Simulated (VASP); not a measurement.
Consider the following.

```
CoSi2
1.0
    3.78949     0.00000     0.00000
    0.00000     5.35916     0.00000
    0.00000     0.00000    26.36612
Co Si
6 12
Cartesian
  0.00000   0.00000   8.44620
  1.89475   2.67958  10.34095
  0.00000   0.00000  12.23570
  1.89475   2.67958  14.13042
  0.00000   0.00000  16.02517
  1.89475   2.67958  17.91992
  1.89475   1.33979   8.44620
  0.00000   1.33979  10.34095
  0.00000   4.01937  10.34095
  1.89475   4.01937   8.44620
  1.89475   1.33979  12.23570
  0.00000   1.33979  14.13042
  0.00000   4.01937  14.13042
  1.89475   4.01937  12.23570
  1.89475   1.33979  16.02517
  0.00000   1.33979  17.91992
  0.00000   4.01937  17.91992
  1.89475   4.01937  16.02517
```

Calculation: PBE GGA, VASP's PBE PAW potentials (set 64) (plane waves; VASP). Run with PREC = Normal, LREAL = Auto, EDIFF = 1E-5, 400 eV cut-off, 7×5×1 Γ-centred mesh, first-order Methfessel-Paxton smearing of 0.10 eV, potentials Co Si.

**Question.** The ions are relaxed. Give the cell that the relaxation ends in.

**Answer.** 
```
CoSi2
1.0
    3.78949     0.00000     0.00000
    0.00000     5.35916     0.00000
    0.00000     0.00000    26.36612
Co Si
6 12
Direct
  0.00000   0.00000   0.31992
  0.50000   0.50000   0.39368
  0.00000   0.00000   0.46358
  0.50000   0.50000   0.53642
  0.00000   0.00000   0.60632
  0.50000   0.50000   0.68008
  0.50000   0.25155   0.32245
  0.00000   0.24832   0.39127
  0.00000   0.75168   0.39127
  0.50000   0.74845   0.32245
  0.50000   0.24744   0.46478
  0.00000   0.25256   0.53522
  0.00000   0.74744   0.53522
  0.50000   0.75256   0.46478
  0.50000   0.25168   0.60873
  0.00000   0.24845   0.67755
  0.00000   0.75155   0.67755
  0.50000   0.74832   0.60873
```

**Question.** How much energy does the relaxation gain?

**Answer.** The energy (σ→0) changes by -3.6 meV/atom, in 12 ionic steps.

| step | E(σ→0) (eV) | max force (eV/Å) | pressure (GPa) | volume (Å³) |
|---|---|---|---|---|
| 1 | -111.4651 | 0.337 | -1.36 | 535.46 |
| 2 | -111.4986 | 0.184 | -1.28 | 535.46 |
| 3 | -111.5128 | 0.189 | -1.18 | 535.46 |
| 4 | -111.5133 | 0.204 | -1.15 | 535.46 |
| 5 | -111.5241 | 0.069 | -1.17 | 535.46 |
| 6 | -111.5252 | 0.087 | -1.11 | 535.46 |
| 7 | -111.5254 | 0.082 | -1.07 | 535.46 |
| 8 | -111.5273 | 0.050 | -1.12 | 535.46 |
| 9 | -111.5277 | 0.066 | -1.18 | 535.46 |
| 10 | -111.5284 | 0.034 | -1.07 | 535.46 |
| 11 | -111.5284 | 0.042 | -1.06 | 535.46 |
| 12 | -111.5292 | 0.021 | -0.98 | 535.46 |

The cell is a thin slab with vacuum, built from CoSi2 (fluorite): (110) face. The run is not spin-polarised, so no magnetic state was tried.
